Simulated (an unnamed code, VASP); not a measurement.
## B2H3N2F (F-BN-H chair under H-BN-H chair, AB) in two plane-wave programs

One calculation is typed for both programs; each brings its own data sets. How far apart do they land? Of the first pair: The structure shown is the start of the unnamed-code relaxation below; VASP solves that cell, so the two are compared at the walk's first step.

Program: the unnamed code. Level of theory: plane waves, with VASP 6.6.1 beside it; PBE with D3(BJ). Results are calculated unless marked as measured.

## 1. Starting point

The cell holds 8 atoms: 3 H, 2 N, 2 B and 1 F. Its edges and angles: a = 2.558 Å, b = 2.558 Å, c = 47.233 Å, α = 90.0°, β = 90.0°, γ = 120.0°. Vacuum lies along c.

Coordinates:

```
H N B F
1.0
     2.55750    0.00000    0.00000
    -1.27875    2.21486    0.00000
     0.00000    0.00000   47.23333
H N B F
3 2 2 1
Direct
  0.66667 0.33333 0.41390
  0.00000 0.00000 0.52922
  0.66667 0.33333 0.58610
  0.66667 0.33333 0.43550
  0.00000 0.00000 0.55081
  0.33333 0.66667 0.44644
  0.66667 0.33333 0.56175
  0.33333 0.66667 0.47629
```

## 2. The unnamed code: relaxation, PBE with D3(BJ)

The unnamed code runs on its default PAW (the set named soft_2) files.

The two programs are compared at the cell with which this relaxation starts, whose forces are those of its first step.

input.yaml reads:

```yaml
crystal:
  lattice:
    - [2.5575, 0.0, 0.0]
    - [-1.27875, 2.2148599702, 0.0]
    - [0.0, 0.0, 47.2333333334]
  atoms:
    - { symbol: H, position: [0.6666666667, 0.3333333333, 0.4139026111] }
    - { symbol: "N", position: [0.6666666667, 0.3333333333, 0.43549753] }
    - { symbol: B, position: [0.3333333333, 0.6666666667, 0.4464361327] }
    - { symbol: F, position: [0.3333333333, 0.6666666667, 0.4762879322] }
    - { symbol: H, position: [0.0, 0.0, 0.5292166549] }
    - { symbol: "N", position: [0.0, 0.0, 0.5508115738] }
    - { symbol: B, position: [0.6666666667, 0.3333333333, 0.5617501765] }
    - { symbol: H, position: [0.6666666667, 0.3333333333, 0.5860973889] }
  periodic: [true, true, false]
kpoints:
  mp_grid: { grid: [12, 12, 1] }
hamiltonian:
  xc: pbe
  dispersion: d3bj
scf:
  occupations: { method: fermi_dirac, width: 0.05 }
  convergence: { dr2_threshold: 1.0e-09 }
relax:
  f_tol: 0.004
  max_steps: 90
  cell: {}
output:
  write_potential: true
  write_density: true
  volumetric_format: npy
```

Started as:

```console
$ dft run input.yaml --threads 2 --pin off --max-ram 3072MiB --backend cpu --events-out ev --progress --plain --runs-dir out
```

Numbers of over 12 decimals in the logs are rounded to 6 here.

What it wrote:

```text
Warning: relax.cell: scf.convergence.dr2_threshold = 1e-9 eV is looser than the 2.43295847623e-10 eV advised for a relaxation that steers and ends on the stress (1e-10 eV for each atom of the cell: 8, times the square of relax.cell.stress_2d_tol = 0.05 N/m over 18.1 Å (the atoms' height at the walk's start and 5 Å past either face), 2.757e-2 GPa, over a crystal's default 0.05). What an SCF threshold leaves in a stress goes as its square root, and in the free energy as the threshold itself, and one threshold admits the most on a small cell: [figures from the program's tests cut] Set scf.convergence.dr2_threshold to 2.43295847623e-10 eV or tighter. [rest of the remark cut]
Engine: dft, x86_64-unknown-linux-gnu
Pseudopotentials: kind: paw
Pseudopotential: H, paw, valence charge 1, recommended cutoff 420 eV (normal), H.paw
Pseudopotential: N, paw, valence charge 5, recommended cutoff 420 eV (normal), N.paw
Pseudopotential: B, paw, valence charge 3, recommended cutoff 420 eV (normal), B.paw
Pseudopotential: F, paw, valence charge 7, recommended cutoff 420 eV (normal), F.paw
Functional definition: PBE
  parameter kappa = 0.804
  parameter beta = 0.066725
  exchange = pbe_x(kappa = kappa, mu = beta*pi^2/3)
  correlation = pbe_c(beta = beta)
Crystal: 8 atoms, lattice volume = 267.553 Å³
Basis set: ecut = 420 eV, 5335 PW (Γ), exchange–correlation on 36×36×640 points (8 copies of the dense FFT grid, shifted against one another)
Bands: 21, of which v1, the nominal top of the filled ones, is band 13 counted from 1 (12 counted from 0)
Symmetry: 6 space group operations
Space group: P3m1 (ITA 156), of the structure as read, at distance tolerance 6.4e-5 Å
k-points: 19 of 144 (time reversal used)
Non-local potential: H, projectors of the file, l = 0: 2, l = 1: 1
Non-local potential: N, projectors of the file, l = 0: 2, l = 1: 2, l = 2: 1
Non-local potential: B, projectors of the file, l = 0: 2, l = 1: 2, l = 2: 1
Non-local potential: F, projectors of the file, l = 0: 2, l = 1: 2, l = 2: 1
PAW form: soft (Blöchl's): semilocal exchange-correlation on the pseudo side does not see the compensation charge
PAW one-centre angular grid: H, 110 points (default); XC on 64 Gauss nodes
PAW one-centre angular grid: N, 110 points (default); XC on 64 Gauss nodes
PAW one-centre angular grid: B, 110 points (default); XC on 64 Gauss nodes
PAW one-centre angular grid: F, 110 points (default); XC on 64 Gauss nodes
Initial density: superposition of atomic densities (neutral atoms: chi_scale 0, normalization atom), corrected by the library's trained network
Initial wavefunctions: pseudopotential atomic-orbital guess
Functional: x = pbe(κ = 0.804, μ = 0.219515), c = pbe(β = 0.066725)
SCF iter   1: F=—  HF=-1941.287654 eV  |F-HF|=—  |Δ(HF+E_count)|=         —  Δρ=4.23e-3  dr2=9.14e-1  ethr=1.77e-3  ⟨swp⟩=11.5  Hψ=3412  notcnv=0  defer=19
preconditioner: auto → Resta (q_TF=auto, 1.850 Å⁻¹)  ε∞=1.5  [insulator: Δε(μ)=1.857 eV  Ē_g=15.637 eV  σ=0.050 eV  W_gap=1.00  n_scr=26 (ndim 8)  ℏωp=11.6 eV  f_vac=0.767  D(μ)=0.00/eV (n_scr^D=0)  ε∞_Penn≈1.5  vacuum switching on, ρ_ref=1.8e-2 e/Å³]
SCF iter   2: F=—  HF=-1944.110416 eV  |F-HF|=—  |Δ(HF+E_count)|=    2.82e0  Δρ=5.19e-2  dr2=6.02e2  ethr=1.77e-3  ⟨swp⟩=5.3  Hψ=1002  notcnv=0  defer=32  recentre
preconditioner: auto → LDOS  [metal: Δε(μ)=0.065 eV  Ē_g=11.957 eV  σ=0.050 eV  W_gap=0.29  n_scr=26 (ndim 8)  ℏωp=11.1 eV  f_vac=0.771  D(μ)=2.51/eV (n_scr^D=18)  β→1.0]
SCF iter   3: F=—  HF=-1941.272449 eV  |F-HF|=—  |Δ(HF+E_count)|=    2.84e0  Δρ=3.79e-3  dr2=8.89e-1  ethr=1.77e-3  ⟨swp⟩=4.1  Hψ=976  notcnv=0  defer=23
SCF iter   4: F=—  HF=-1941.234815 eV  |F-HF|=—  |Δ(HF+E_count)|=   3.76e-2  Δρ=3.68e-3  dr2=7.91e-1  ethr=1.77e-3  ⟨swp⟩=1.9  Hψ=621  notcnv=0  defer=32
SCF iter   5: F=—  HF=-1941.191207 eV  |F-HF|=—  |Δ(HF+E_count)|=   4.36e-2  Δρ=3.40e-3  dr2=6.92e-1  ethr=1.77e-3  ⟨swp⟩=1.6  Hψ=500  notcnv=0  defer=36
SCF iter   6: F=—  HF=-1941.091938 eV  |F-HF|=—  |Δ(HF+E_count)|=   9.93e-2  Δρ=2.68e-3  dr2=4.34e-2  ethr=1.77e-3  ⟨swp⟩=4.2  Hψ=740  notcnv=0  defer=37
SCF iter   7: F=—  HF=-1941.154016 eV  |F-HF|=—  |Δ(HF+E_count)|=   6.21e-2  Δρ=7.44e-3  dr2=3.23e0  ethr=1.67e-4  ⟨swp⟩=5.6  Hψ=1028  notcnv=0  defer=47
SCF iter   8: F=—  HF=-1941.086877 eV  |F-HF|=—  |Δ(HF+E_count)|=   6.71e-2  Δρ=1.95e-3  dr2=7.04e-2  ethr=1.67e-4  ⟨swp⟩=4.6  Hψ=916  notcnv=0  defer=42
[...]
SCF iter   1: F=—  HF=-1941.241664 eV  |F-HF|=—  |Δ(HF+E_count)|=         —  Δρ=1.69e-5  dr2=1.57e-6  ethr=4.21e-7  ⟨swp⟩=5.3  Hψ=5327  notcnv=0
preconditioner: auto → LDOS  [insulator: Δε(μ)=0.203 eV  Ē_g=14.189 eV  σ=0.050 eV  W_gap=0.54  n_scr=26 (ndim 8)  ℏωp=10.9 eV  f_vac=0.775  D(μ)=0.84/eV (n_scr^D=10)  ε∞_Penn≈1.6  β→1.0]
SCF iter   2: F=—  HF=-1941.241912 eV  |F-HF|=—  |Δ(HF+E_count)|=   2.48e-4  Δρ=5.47e-6  dr2=5.16e-7  ethr=6.06e-9  ⟨swp⟩=3.3  Hψ=874  notcnv=0
[...]
SCF iter   4: F=—  HF=-1941.241907 eV  |F-HF|=—  |Δ(HF+E_count)|=   1.53e-6  Δρ=1.84e-6  dr2=1.15e-7  ethr=6.17e-10  ⟨swp⟩=1.4  Hψ=439  notcnv=0
SCF iter   5: F=—  HF=-1941.241911 eV  |F-HF|=—  |Δ(HF+E_count)|=   4.75e-6  Δρ=9.49e-7  dr2=1.79e-8  ethr=4.41e-10  ⟨swp⟩=1.4  Hψ=413  notcnv=0
SCF iter   6: F=—  HF=-1941.241912 eV  |F-HF|=—  |Δ(HF+E_count)|=   6.12e-7  Δρ=4.44e-7  dr2=4.14e-9  ethr=6.90e-11  ⟨swp⟩=1.9  Hψ=488  notcnv=0
iter 7 met the thresholds in force, and the SCF goes on: an eigenvalue changes by 5.51 meV, over its tolerance of 1.21 meV (output.eigenvalues, Limitations)
SCF iter   7: F=-1941.241913 eV  HF=-1941.241912 eV  |F-HF|=5.71e-8  |Δ(HF+E_count)|=   5.66e-7  Δρ=2.97e-7  dr2=8.31e-10  ethr=3.85e-12  ⟨swp⟩=17.6  Hψ=3655  notcnv=0
iter 8 met the thresholds in force, and the SCF goes on: an eigenvalue changes by 2.05 meV, over its tolerance of 1.07 meV (output.eigenvalues, Limitations)
SCF iter   8: F=-1941.241913 eV  HF=-1941.241913 eV  |F-HF|=1.29e-8  |Δ(HF+E_count)|=   4.49e-8  Δρ=5.26e-8  dr2=8.47e-11  ethr=3.20e-12  ⟨swp⟩=10.9  Hψ=2697  notcnv=0
Mixer restart at iter 8: flushing history
SCF iter   9: F=-1941.241912 eV  HF=-1941.241913 eV  |F-HF|=9.44e-8  |Δ(HF+E_count)|=   1.51e-8  Δρ=1.10e-6  dr2=9.82e-8  ethr=1.00e-12  ⟨swp⟩=2.1  Hψ=584  notcnv=0  κ⁻¹=1.0e0(r=1)
SCF iter  10: F=-1941.241913 eV  HF=-1941.241913 eV  |F-HF|=2.98e-10  |Δ(HF+E_count)|=   2.14e-9  Δρ=4.87e-8  dr2=1.69e-10  ethr=1.00e-12  ⟨swp⟩=8.7  Hψ=2690  notcnv=0
SCF 10 converged in 10 iterations: F = -1941.241913 eV  dr2 = 1.69e-10
relax step  10: F+E_penalty+E_count = -1941.24191255 eV  Δ(F+E_penalty+E_count) = -4.718e-4 eV  max|allowed force component| = 3.258e-4 eV/Å  Δτ_max = 0.0000 Å  P = +0.008 N/m  Ω = 276.943 Å³  fix = [c, alpha, beta]  reactions: c +0.000 N/m  stress off target by 7.55e-3 N/m on what of the cell is left free  SCF on the basis re-selected at this cell (its energy is not comparable with the rows above)  (10 SCF iters)
basis re-selected at this cell: Δ(F+E_penalty+E_count) = -4.718e-4 eV, ΔP = +0.008 N/m vs the last step (what re-selecting the basis moved, of the pressure what is left beyond the Pulay correction that the steps carried, after the strain that the cell walked since its last selection, with what the two solves' SCF thresholds leave and, on support functions, any second-order correction that the steps lacked; it is no m [...]
WARN: The output density's exchange-correlation potential varies sharply where the density is thin. Do not read a vacuum level from v_tot or v_xc, or from such a field of the output density. On a cell that repeats whose density bears no net charge and no dipole along the vacuum's axis use v_es (v_loc + v_h of the components); under efield.dipole_correction with no amplitude use v_es + v_field, which holds any externa [...]
SCF converged after 10 iterations
an eigenvalue changed by more than its tolerance at an iteration that met the thresholds in force, so the SCF went on 2 times, its first undamped step at iteration 8: the last check found none over its tolerance
Free energy (F): -1941.241913 eV
Harris-Foulkes:  -1941.241913 eV  (|F-HF|=2.98e-10)
Internal energy: -1941.235674 eV  (E = F + TS)
E sigma→0 (E₀):  -1941.238793 eV
Entropy (-TS):   -0.006238 eV (-0.780 meV/atom)
Fermi energy:    -5.423243 eV
--- Per-component energies (eV) ---
  E_band       = -377.401189
  E_kinetic    = 615.009566
  E_local      = -96678.080789  (includes V_loc(G=0)·N_el)
  E_nonlocal   = 192.162899
  E_hartree    = 47986.632178
  E_xc         = -291.480013
  E_vxc        = -366.486906  (∫ρ·V_xc dr)
  E_paw        = -615.263428  (= ΣΔE_a)
  E_vpaw       = -113.269416  (= ΣTr[D̂ρ^β])
  E_aug_tail   = -0.001711  (compensation charges beyond the density's cutoff)
  E_ewald      = 46850.435040
  E_disp       = -0.649415  (pairwise vdW)
  E_smearing   = -0.006238  (= −TS)
  E_closure    = 0.000000  (closes the sum)
  Σ components = -1941.241913   (vs F -1941.241913, Δ=0.00e0)
--- Forces (eV/Å), atoms counted from 1 ---
  atom   1  H      0.00000000     0.00000000    -0.00006169
  atom   2  N      0.00000000    -0.00000000     0.00032577
  atom   3  B      0.00000000     0.00000000    -0.00027870
  atom   4  F      0.00000000    -0.00000000     0.00003684
  atom   5  H      0.00000000     0.00000000    -0.00006958
  atom   6  N      0.00000000     0.00000000     0.00018264
  atom   7  B      0.00000000     0.00000000     0.00012278
  atom   8  H      0.00000000    -0.00000000    -0.00025852
  max |Σ_I F_I| component: 4.65e-7 eV/Å
--- 2D stress c σ (N/m, compression-positive) ---
        0.007555       0.000000      -0.000000
        0.000000       0.007555      -0.000000
       -0.000000      -0.000000       0.000000
  P = ½ c Tr σ = 0.0076 N/m
--- Band table (eV; the first three rows and the last of 19) ---
  k-point 0: bands = [... 9 lower, -8.6812, -6.7224, -5.6275, -5.2318, -5.2318, -3.4165, -2.7567, -2.0440, ... 4 higher]
  k-point 1: bands = [... 9 lower, -8.7782, -6.6505, -5.8387, -5.4469, -5.4345, -3.2183, -2.5544, -1.8436, ... 4 higher]
  k-point 2: bands = [... 9 lower, -8.9982, -7.3459, -6.4069, -5.9368, -4.9227, -2.6280, -1.9491, -1.2457, ... 4 higher]
  k-point 18: bands = [... 9 lower, -10.9871, -10.8188, -10.1684, -5.6892, 1.0600, 1.2441, 1.8921, 3.7833, ... 4 higher]
  the weakly bound empty levels are not read free of the cell's end (no_gap_told)
--- Relaxed structure (8 steps of the walk, 8 accepted, 2 SCFs on fresh bases) ---
  F+E_penalty+E_count = -1941.24191255 eV   max|allowed force component| = 3.258e-4 eV/Å   (the final SCF, on the basis selected at the relaxed cell)
  cell:  # Å, volume = 276.9433 Å³
    - [2.601991, 0, 0]
    - [-1.300996, 2.253391, 0]
    - [0, 0, 47.2333333334]
  atoms:
    - { symbol: H, position: [0.666667, 0.333333, 0.418550] }
    - { symbol: N, position: [0.666667, 0.333333, 0.440348] }
    - { symbol: B, position: [0.333333, 0.666667, 0.451619] }
    - { symbol: F, position: [0.333333, 0.666667, 0.480324] }
    - { symbol: H, position: [1.0211244242220333e-17, -9.251858538489121e-17, 0.523996] }
    - { symbol: N, position: [1.0471168957222179e-17, -9.251858538489122e-17, 0.545781] }
    - { symbol: B, position: [0.666667, 0.333333, 0.557029] }
    - { symbol: H, position: [0.666667, 0.333333, 0.582353] }
```

The job ended after 56 s (2 threads of Intel Xeon Platinum 8375C at 2.90GHz (Ice Lake), shared host; peak memory 0.57 GiB).

(Continued in part 2 of 2.)

[Lines on the potential files, build, host, timing and source positions are cut from VASP's logs without a mark.]

[Logs are printed without paths, hosts, clocks, repeated set-up lines and the standing remarks that a program may print on its own settings, such as how far it seeks lower states.]

[Hosts, paths, dates, database ids (printed as entryN), source tags and the programs' standing remarks are cut or masked in the printed files.]

[VASP runs that did not converge can be left out without a line of their own.]
